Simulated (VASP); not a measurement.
# CdTe (F-43m): a series in a change of volume, part 2 of 2

How do the elastic response and the band edges of CdTe follow a change of volume?

VASP 6.6.1, plane waves and PAW; the level of theory is named at each step.

So far. Step 5 (Band edges, r2SCAN): The run ends at a pressure of 0.15 GPa.

## 6. Band edges, HSE06

Short lines in KPOINTS_OPT sample the zone centre along and across the axis, for masses, and the other valleys.

Level: HSE06; plane waves and PAW (Cd, Te).

The input, INCAR:

```
SYSTEM = CdTe
PREC = Accurate
ENCUT = 450
EDIFF = 1E-06
NELM = 100
ISMEAR = 0
SIGMA = 0.02
LREAL = .FALSE.
ALGO = Normal
LHFCALC = .TRUE.
AEXX = 0.25
GGA = PE
HFSCREEN = 0.2
LASPH = .TRUE.
NBANDS = 14
PRECFOCK = Fast
LWAVE = .FALSE.
LCHARG = .FALSE.
KPAR = 4
```

The input, POSCAR:

```
CdTe
1.0
    0.0000000000      3.2709783885      3.2709783885
    3.2709783885      0.0000000000      3.2709783885
    3.2709783885      3.2709783885      0.0000000000
Cd Te
1 1
Direct
    0.0000000000      0.0000000000      0.0000000000
    0.2500000000      0.2500000000      0.2500000000
```

The input, KPOINTS:

```
Automatic mesh
0
Gamma
4 4 4
0 0 0
```

The input, KPOINTS_OPT:

```
Line mode
6
Line-mode
Reciprocal
  0.00000000   0.00000000   0.00000000
  0.02602962   0.02602962  -0.00000000

  0.00000000   0.00000000   0.00000000
 -0.00000000  -0.02602962  -0.02602962

  0.31000000   0.31000000   0.00000000
  0.50000000   0.50000000   0.00000000

  0.00000000   0.31000000   0.31000000
  0.00000000   0.50000000   0.50000000

  0.45000000   0.45000000   0.45000000
  0.50000000   0.50000000   0.50000000

  0.45000000   0.00000000   0.00000000
  0.50000000   0.00000000   0.00000000

  0.42500000   0.42500000   0.00000000
  0.42500000   0.45102962   0.02602962

  0.50000000   0.50000000   0.50000000
  0.48159428   0.51840572   0.50000000
```

The projector-augmented-wave data sets are Cd and Te (LDA family, release 64).

Launch:

```
mpirun -np 4 vasp_std
```

The program printed:

```text
[banner, memory and clock lines left out]
running    4 mpi-ranks, on    1 nodes
[...]
[... a notice as in an earlier step ...]

 LDA part: xc-table for (Slater+PW92), standard interpolation
 found WAVECAR, reading the header
 POSCAR, INCAR and KPOINTS ok, starting setup
[...]
reading WAVECAR
 the WAVECAR file was read successfully
 initial charge from wavefunction
 entering main loop
       N       E                     dE             d eps       ncg     rms          rms(c)
DAV:   1    -0.604062377629E+01   -0.60406E+01   -0.18856E+00   224   0.136E+01    0.101E+01
DAV:   2    -0.603803297557E+01    0.25908E-02   -0.10899E-01   236   0.452E+00    0.668E+00
DAV:   3    -0.603329532618E+01    0.47376E-02   -0.15715E-02   242   0.162E+00    0.412E+00
DAV:   4    -0.603244867330E+01    0.84665E-03   -0.18445E-03   230   0.422E-01    0.248E+00
DAV:   5    -0.603227997364E+01    0.16870E-03   -0.34250E-04   230   0.142E-01    0.151E+00
DAV:   6    -0.603225592693E+01    0.24047E-04   -0.65356E-05   230   0.625E-02    0.913E-01
DAV:   7    -0.603225073703E+01    0.51899E-05   -0.81388E-06   236   0.250E-02    0.546E-01
DAV:   8    -0.603225084270E+01   -0.10566E-06   -0.25937E-06   222   0.141E-02
   1 F= -.60322508E+01 E0= -.60322508E+01  d E =-.109283E-25
 Start KPOINTS_OPT (optional k-point list driver)
k-point batch [1-8\48]
       N       E                     dE             ncg
DAV:   1     0.394745604071E+03   -0.15448E+03      224
DAV:   2    -0.632750785177E+03   -0.10275E+04      230
DAV:   3    -0.703401486081E+03   -0.70651E+02      254
DAV:   4    -0.705426110228E+03   -0.20246E+01      318
DAV:   5    -0.705438792627E+03   -0.12682E-01      242
DAV:   6    -0.705438921960E+03   -0.12933E-03      306
DAV:   7    -0.705438923330E+03   -0.13703E-05      192
DAV:   8    -0.705438923359E+03   -0.28865E-07      160
[...]
k-point batch [41-48\48]
       N       E                     dE             ncg
DAV:   1     0.273478230382E+03   -0.32765E+04      224
DAV:   2    -0.736260252744E+03   -0.10097E+04      242
DAV:   3    -0.789793100819E+03   -0.53533E+02      314
DAV:   4    -0.790714515357E+03   -0.92141E+00      324
DAV:   5    -0.790720702783E+03   -0.61874E-02      272
DAV:   6    -0.790720741914E+03   -0.39130E-04      330
DAV:   7    -0.790720742338E+03   -0.42472E-06      190
```

It took 1.7 min on 4 MPI ranks of Intel Xeon 6975P-C (Granite Rapids), shared host; peak memory 1.1 GiB; 6.9 min of CPU time.

Parts of OUTCAR (step 6):

```text
 POSITION                                       TOTAL-FORCE (eV/Angst)
 -----------------------------------------------------------------------------------
      0.00000      0.00000      0.00000        -0.000000     -0.000000      0.000000
      1.63549      1.63549      1.63549         0.000000      0.000000     -0.000000
 -----------------------------------------------------------------------------------
    total drift:                                0.000057      0.000044      0.000031

  FREE ENERGIE OF THE ION-ELECTRON SYSTEM (eV)
  ---------------------------------------------------
  free  energy   TOTEN  =        -6.0322508427 eV

  energy  without entropy=       -6.0322508427  energy(sigma->0) =       -6.03225084

[... 1 part as in an earlier step ...]

[... 2 further parts left out ...]
[key lines of the parts left out:]
E-fermi :   1.8243
```

Numbers from this step:

```
energy(sigma→0) of the program : -6.0323 eV
```

## 7. The table

Hybrid runs start from orbitals of a short LDA run, not shown.

Runs beyond LDA use the data sets made with LDA; this shifts their levels slightly, and their total energies have another zero (at TB-mBJ, which has no energy functional, they mean nothing).

The other members went through these steps as far as the tables show, with the same cutoff and, step by step, the same mesh; 42 runs are not shown. The session took 2.8 core hours (wall time by ranks) on a shared machine.

| volume over the relaxed volume | volume (Å³/atom) | pressure (GPa) | energy above the unstrained row (meV/atom) | gap on the mesh, LDA (eV) |
| --- | --- | --- | --- | --- |
| 0.940 | 31.035 | 3.343 | 20.873 | 0.838 |
| 0.955 | 31.530 | 2.396 | 11.680 | 0.788 |
| 0.970 | 32.026 | 1.529 | 5.308 | 0.739 |
| 0.985 | 32.521 | 0.734 | 1.454 | 0.691 |
| 1 | 33.016 | 0.003 | 0.000 | 0.644 |
| 1.015 | 33.511 | -0.665 | 0.693 | 0.598 |
| 1.030 | 34.007 | -1.277 | 3.372 | 0.554 |
| 1.045 | 34.502 | -1.838 | 7.867 | 0.510 |
| 1.060 | 34.997 | -2.355 | 14.076 | 0.467 |

A cubic of the pressure in ln(V/V₀) through all rows has the slope −B at V₀: B = 47 GPa, and its curvature gives B′ = 4.8.

Band edges at TB-mBJ with spin-orbit coupling, counted from the valence-band top at Γ, spin-orbit pairs averaged:

| volume over the relaxed volume | gap (eV) | conduction band at Γ (eV) | Δ or X valley along z (eV) | L valley along [111] (eV) | second valence level below the top (eV) | third valence level below the top (eV) |
| --- | --- | --- | --- | --- | --- | --- |
| 0.940 | 1.814 | 1.814 | 2.807 | 2.429 | 0.000 | 0.835 |
| 0.955 | 1.770 | 1.770 | 2.845 | 2.421 | 0.000 | 0.832 |
| 0.970 | 1.726 | 1.726 | 2.882 | 2.413 | 0.000 | 0.829 |
| 0.985 | 1.682 | 1.682 | 2.916 | 2.405 | 0.000 | 0.826 |
| 1 | 1.640 | 1.640 | 2.945 | 2.396 | 0.000 | 0.823 |
| 1.015 | 1.598 | 1.598 | 2.971 | 2.386 | 0.000 | 0.820 |
| 1.030 | 1.557 | 1.557 | 2.993 | 2.377 | 0.000 | 0.817 |
| 1.045 | 1.517 | 1.517 | 3.011 | 2.366 | 0.000 | 0.814 |
| 1.060 | 1.478 | 1.478 | 3.025 | 2.356 | 0.000 | 0.812 |

Conduction masses, in electron masses (the axis is [001]):

| volume over the relaxed volume | conduction mass at Γ, along the axis |
| --- | --- |
| 0.940 | 0.143 |
| 0.955 | 0.142 |
| 0.970 | 0.140 |
| 0.985 | 0.139 |
| 1 | 0.139 |
| 1.015 | 0.138 |
| 1.030 | 0.136 |
| 1.045 | 0.135 |
| 1.060 | 0.134 |

Band edges at r2SCAN, counted from the valence-band top at Γ:

| volume over the relaxed volume | gap (eV) | conduction band at Γ (eV) | Δ or X valley along z (eV) | L valley along [111] (eV) | second valence level below the top (eV) | third valence level below the top (eV) |
| --- | --- | --- | --- | --- | --- | --- |
| 0.940 | 1.575 | 1.575 | 2.667 | 2.332 | 0.000 | 0.000 |
| 0.955 | 1.522 | 1.522 | 2.708 | 2.317 | 0.000 | 0.000 |
| 0.970 | 1.469 | 1.469 | 2.746 | 2.301 | 0.000 | 0.000 |
| 0.985 | 1.418 | 1.418 | 2.783 | 2.286 | 0.000 | 0.000 |
| 1 | 1.367 | 1.367 | 2.815 | 2.270 | 0.000 | 0.000 |
| 1.015 | 1.318 | 1.318 | 2.847 | 2.253 | 0.000 | 0.000 |
| 1.030 | 1.270 | 1.270 | 2.876 | 2.237 | 0.000 | 0.000 |
| 1.045 | 1.222 | 1.222 | 2.901 | 2.220 | 0.000 | 0.000 |
| 1.060 | 1.175 | 1.175 | 2.921 | 2.204 | 0.000 | 0.000 |

Conduction masses, in electron masses (the axis is [001]):

| volume over the relaxed volume | conduction mass at Γ, along the axis |
| --- | --- |
| 0.940 | 0.105 |
| 0.955 | 0.104 |
| 0.970 | 0.102 |
| 0.985 | 0.100 |
| 1 | 0.098 |
| 1.015 | 0.096 |
| 1.030 | 0.094 |
| 1.045 | 0.092 |
| 1.060 | 0.089 |

Band edges at HSE06, counted from the valence-band top at Γ, with one row partly withheld:

| volume over the relaxed volume | gap (eV) | conduction band at Γ (eV) | Δ or X valley along z (eV) | L valley along [111] (eV) | second valence level below the top (eV) | third valence level below the top (eV) |
| --- | --- | --- | --- | --- | --- | --- |
| 0.940 | 1.887 | 1.887 | 3.076 | 2.744 | 0.000 | 0.000 |
| 0.955 | ? | ? | 3.117 | 2.729 | 0.000 | 0.000 |
| 0.970 | 1.783 | 1.783 | 3.156 | 2.713 | 0.000 | 0.000 |
| 0.985 | 1.731 | 1.732 | 3.193 | 2.697 | 0.000 | 0.000 |
| 1 | 1.681 | 1.681 | 3.229 | 2.680 | 0.000 | 0.000 |
| 1.015 | 1.631 | 1.631 | 3.263 | 2.664 | 0.000 | 0.000 |
| 1.030 | 1.582 | 1.583 | 3.296 | 2.647 | 0.000 | 0.000 |
| 1.045 | 1.534 | 1.534 | 3.327 | 2.629 | 0.000 | 0.000 |
| 1.060 | 1.487 | 1.487 | 3.354 | 2.611 | 0.000 | 0.000 |

Conduction masses, in electron masses (the axis is [001]):

| volume over the relaxed volume | conduction mass at Γ, along the axis |
| --- | --- |
| 0.940 | 0.108 |
| 0.955 | 0.106 |
| 0.970 | 0.104 |
| 0.985 | 0.103 |
| 1 | 0.102 |
| 1.015 | 0.100 |
| 1.030 | 0.098 |
| 1.045 | 0.097 |
| 1.060 | 0.095 |

## 8. Fit and prediction

The quantity to fit is the conduction level at Γ above the mean of the three top valence levels at HSE06: 1.887, 1.783, 1.732, 1.681, 1.631, 1.583, 1.534, 1.487 eV in the rows shown.

Fitting a parabola to the 8 known rows (u: logarithm of the volume ratio) gives E = − 0.003890 u² − 3.334 u + 1.681 in eV; the residuals are 7.2e-5 eV r.m.s.

For the withheld row, u = -0.04604, the fit gives 1.8347 eV.

## 9. The withheld row

The calculation gives 1.8348 eV, so the prediction is 0.0001 eV too low.

## 10. Summary of results

```
bulk modulus                                                                                 : 47 GPa
gap of the unstrained cell, TB-mBJ with spin-orbit coupling                                  : 1.64 eV
gap of the unstrained cell, r2SCAN                                                           : 1.37 eV
gap of the unstrained cell, HSE06                                                            : 1.68 eV
dE/d ln V of the conduction level at Γ above the mean of the three top valence levels, HSE06 : -3.33 eV
error of the predicted row                                                                   : -0.1 meV
```

What this shows: The slope of the energy gives 0.12 GPa at the relaxed volume where the pressure column has 0.00 GPa, a mark of the finite basis. At TB-mBJ with spin-orbit coupling the lowest conduction valley is Γ throughout, and the gap runs between 1.48 and 1.81 eV. At r2SCAN the lowest conduction valley is Γ throughout, and the gap runs between 1.18 and 1.57 eV. At HSE06 the lowest conduction valley is Γ throughout, and the gap runs between 1.49 and 1.89 eV. Hole masses are left out throughout, since the top bands are degenerate or cross in many series; of conduction masses, those of the Γ, L and (for Si and Ge under (001) strain) Δ valleys are kept where they change by under an eighth between rows. TB-mBJ is a potential fitted for gaps; it has no energy functional, so its total energies and forces mean nothing, and its bands tend to come out too narrow. r2SCAN opens gaps somewhat over GGA but leaves them below measured values as a rule. HSE06 ran on a coarser mesh than the semilocal levels. Spin-orbit coupling is left out at r2SCAN and HSE06, so the valence splittings there lack it. Δ or X levels are the lowest on their line, refined by a parabola unless they lie at X; the gap is read from all points sampled and can differ from the lowest valley by some meV, or by tens of meV where strain moves the valence top off Γ. Temperature, zero-point motion and excitons are left out.

[Lines on the potential files, build, host, timing and source positions are cut from VASP's logs without a mark.]

[Logs are printed without paths, hosts, clocks, repeated set-up lines and the standing remarks that a program may print on its own settings, such as how far it seeks lower states.]

[Hosts, paths, dates, database ids (printed as entryN), source tags and the programs' standing remarks are cut or masked in the printed files.]

[In band tables of VASP the shares of atoms and orbitals are scaled to a sum of 1 inside the atoms' spheres.]
